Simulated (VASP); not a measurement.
VASP runs on TaRh3 (space group Pm-3m) share one base input (PBE GGA, plane waves, VASP's PBE PAW potentials (set 64)) and change the settings named in each case.

File KPOINTS:
```
Automatic mesh
0
Gamma
7 7 7
0 0 0
```

### POSCAR
```
TaRh3
1
    3.8697800000     0.0000000000     0.0000000000
    0.0000000000     3.8697800000     0.0000000000
    0.0000000000     0.0000000000     3.8697800000
Ta Rh
1 3
Direct
  0.0000000000   0.0000000000   0.0000000000
  0.0000000000   0.5000000000   0.5000000000
  0.5000000000   0.0000000000   0.5000000000
  0.5000000000   0.5000000000   0.0000000000
```

INCAR:
```
SYSTEM = TaRh3
PREC = Accurate
ENCUT = 400
EDIFF = 1E-6
NELM = 100
ALGO = Normal
LREAL = .FALSE.
LASPH = .TRUE.
ISMEAR = 1
SIGMA = 0.1
GGA = PE
LMAXMIX = 6
LWAVE = .FALSE.
LCHARG = .FALSE.
ISIF = 2
```

POTCAR, in this order: Ta_pv Rh_pv (PBE.64 set). Program: vasp_std.

| change | E(σ→0) (eV/atom) | pressure (GPa) | −TS (eV) |
|---|---|---|---|
| base run | -8.9964 | 3.85 | -0.0033 |
| ENCUT = 520, POTCAR Ta_pv Rh (PBE.64 set) | -9.0101 | (withheld) | (withheld) |
| ENCUT = 520, POTCAR Ta Rh_pv (PBE.64 set) | -9.0148 | (withheld) | -0.0033 |
| ENCUT = 520 | -8.9975 | 4.76 | -0.0033 |

Problem. Complete the blanks.

Solution. 
- ENCUT = 520, POTCAR Ta Rh_pv (PBE.64 set), pressure (GPa): 3.64
- ENCUT = 520, POTCAR Ta_pv Rh (PBE.64 set), pressure (GPa): 4.09
- ENCUT = 520, POTCAR Ta_pv Rh (PBE.64 set), −TS (eV): -0.0036

Energies of different potentials or functionals have different zeros. Unless said otherwise, spin-orbit coupling is left out, though it shifts the bands of the heavy elements here. The base run's pressure lies -0.96 GPa from that at 800 eV (Pulay error).

Left out are runs that ran out of time, are held back, or changed the cell or the kind of run, fixed moments of cells without a moment, rows past the twelfth, gaps on odd meshes, pressures of charged cells and columns that move by less than the noise.

The structure comes from a computed database's TaRh3 entry (Pm-3m); how it stands against other phases isn't given here. The cell was not relaxed at this level.
